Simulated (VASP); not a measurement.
OSZICAR of a VASP run on CsSnI3 (cubic perovskite):

**OSZICAR**
```
       N       E                     dE             d eps       ncg     rms          rms(c)
DAV:   1     0.205343887748E+03    0.20534E+03   -0.16408E+04   208   0.129E+03
DAV:   2    -0.997251565915E+02   -0.30507E+03   -0.29948E+03   262   0.291E+02
DAV:   3    -0.135438358944E+03   -0.35713E+02   -0.35618E+02   250   0.115E+02
DAV:   4    -0.136594276803E+03   -0.11559E+01   -0.11544E+01   264   0.248E+01
DAV:   5    -0.136634212833E+03   -0.39936E-01   -0.39932E-01   326   0.427E+00    0.480E+00
DAV:   6    -0.132557437529E+03    0.40768E+01   -0.12888E+00   220   0.116E+01    0.397E+00
DAV:   7    -0.127267640720E+03    0.52898E+01   -0.16638E+00   220   0.708E+00    0.139E+00
DAV:   8    -0.128234382314E+03   -0.96674E+00   -0.47782E-01   240   0.397E+00    0.416E-01
DAV:   9    -0.128824907702E+03   -0.59053E+00   -0.24778E-01   212   0.305E+00    0.539E-01
DAV:  10    -0.128931342279E+03   -0.10643E+00   -0.22776E-01   208   0.417E+00    0.407E-01
DAV:  11    -0.128774268081E+03    0.15707E+00   -0.13499E-01   208   0.317E+00    0.184E-01
DAV:  12    -0.128835691657E+03   -0.61424E-01   -0.88950E-02   208   0.239E+00    0.262E-01
DAV:  13    -0.128839096080E+03   -0.34044E-02   -0.61482E-03   216   0.611E-01    0.131E-01
DAV:  14    -0.128874663893E+03   -0.35568E-01   -0.14502E-02   214   0.958E-01    0.538E-02
DAV:  15    -0.128874522520E+03    0.14137E-03   -0.70075E-03   212   0.705E-01    0.419E-02
DAV:  16    -0.128872656141E+03    0.18664E-02   -0.74397E-03   210   0.667E-01    0.724E-02
DAV:  17    -0.128876530947E+03   -0.38748E-02   -0.15780E-03   212   0.326E-01    0.502E-02
DAV:  18    -0.128877039142E+03   -0.50819E-03   -0.53412E-04   224   0.198E-01    0.392E-02
DAV:  19    -0.128877048447E+03   -0.93047E-05   -0.98436E-05   252   0.770E-02    0.458E-02
DAV:  20    -0.128876995870E+03    0.52577E-04   -0.85368E-06   218   0.246E-02    0.540E-02
DAV:  21    -0.128877041948E+03   -0.46078E-04   -0.63979E-06   198   0.218E-02    0.445E-02
DAV:  22    -0.128877090691E+03   -0.48743E-04   -0.10714E-04   216   0.968E-02    0.722E-03
DAV:  23    -0.128877107304E+03   -0.16613E-04   -0.15561E-05   214   0.311E-02    0.136E-02
DAV:  24    -0.128877111968E+03   -0.46644E-05   -0.23554E-06   164   0.168E-02    0.537E-03
DAV:  25    -0.128877113947E+03   -0.19792E-05   -0.13717E-06   138   0.114E-02    0.167E-03
DAV:  26    -0.128877114534E+03   -0.58620E-06   -0.65760E-07   136   0.577E-03
   1 F= -.12887711E+03 E0= -.12887711E+03  d E =-.128877E+03
       N       E                     dE             d eps       ncg     rms          rms(c)
DAV:   1    -0.129016659731E+03   -0.13955E+00   -0.31292E+00   242   0.156E+01    0.218E+00
DAV:   2    -0.128916358351E+03    0.10030E+00   -0.17737E-01   228   0.404E+00    0.900E-01
DAV:   3    -0.128886809643E+03    0.29549E-01   -0.90867E-02   266   0.252E+00    0.406E-01
DAV:   4    -0.128887595181E+03   -0.78554E-03   -0.98714E-03   212   0.706E-01    0.227E-01
DAV:   5    -0.128885351561E+03    0.22436E-02   -0.97180E-03   208   0.715E-01    0.128E-01
DAV:   6    -0.128888343193E+03   -0.29916E-02   -0.49122E-03   212   0.520E-01    0.391E-02
DAV:   7    -0.128888444676E+03   -0.10148E-03   -0.32177E-04   210   0.143E-01    0.112E-02
DAV:   8    -0.128888496584E+03   -0.51909E-04   -0.88348E-05   216   0.766E-02    0.987E-03
DAV:   9    -0.128888506961E+03   -0.10377E-04   -0.10479E-05   216   0.251E-02    0.336E-03
DAV:  10    -0.128888506680E+03    0.28136E-06   -0.71392E-06   196   0.209E-02
   2 F= -.12888851E+03 E0= -.12888851E+03  d E =-.113921E-01
       N       E                     dE             d eps       ncg     rms          rms(c)
DAV:   1    -0.128900081691E+03   -0.11575E-01   -0.26884E-01   242   0.468E+00    0.630E-01
DAV:   2    -0.128891635820E+03    0.84459E-02   -0.14943E-02   230   0.118E+00    0.262E-01
DAV:   3    -0.128889076054E+03    0.25598E-02   -0.77798E-03   264   0.744E-01    0.115E-01
DAV:   4    -0.128889217173E+03   -0.14112E-03   -0.83140E-04   214   0.207E-01    0.658E-02
DAV:   5    -0.128888960001E+03    0.25717E-03   -0.81585E-04   210   0.208E-01    0.377E-02
DAV:   6    -0.128889281424E+03   -0.32142E-03   -0.43911E-04   212   0.155E-01    0.114E-02
DAV:   7    -0.128889289975E+03   -0.85507E-05   -0.24984E-05   212   0.400E-02    0.354E-03
DAV:   8    -0.128889293073E+03   -0.30977E-05   -0.77875E-06   216   0.232E-02    0.312E-03
DAV:   9    -0.128889294124E+03   -0.10515E-05   -0.13018E-06   152   0.927E-03    0.109E-03
DAV:  10    -0.128889294016E+03    0.10787E-06   -0.67794E-07   136   0.692E-03
   3 F= -.12888929E+03 E0= -.12888929E+03  d E =-.121795E-01
```

Problem. Which electronic solver shows in the log?

Solution. It is blocked Davidson (ALGO = Normal, or the opening steps of other solvers). The INCAR had ALGO = Normal.

Problem. Can the final energy be trusted as converged?

Solution. The calculation finished and met its thresholds. It stopped with EDIFF = 1E-6, NELM = 100, NSW = 60 and EDIFFG = -0.02 after 3 ionic steps (r2SCAN meta-GGA, plane waves, VASP's PBE PAW potentials (set 64)). Energy and stress use the plane-wave basis of the starting cell.

The compound is CsSnI3 in the cubic perovskite structure, the ideal cubic form; the compound distorts at low or room temperature. This run relaxes it. Symmetry was kept, so distortions that lower it aren't found. The start is the result of an earlier pass.
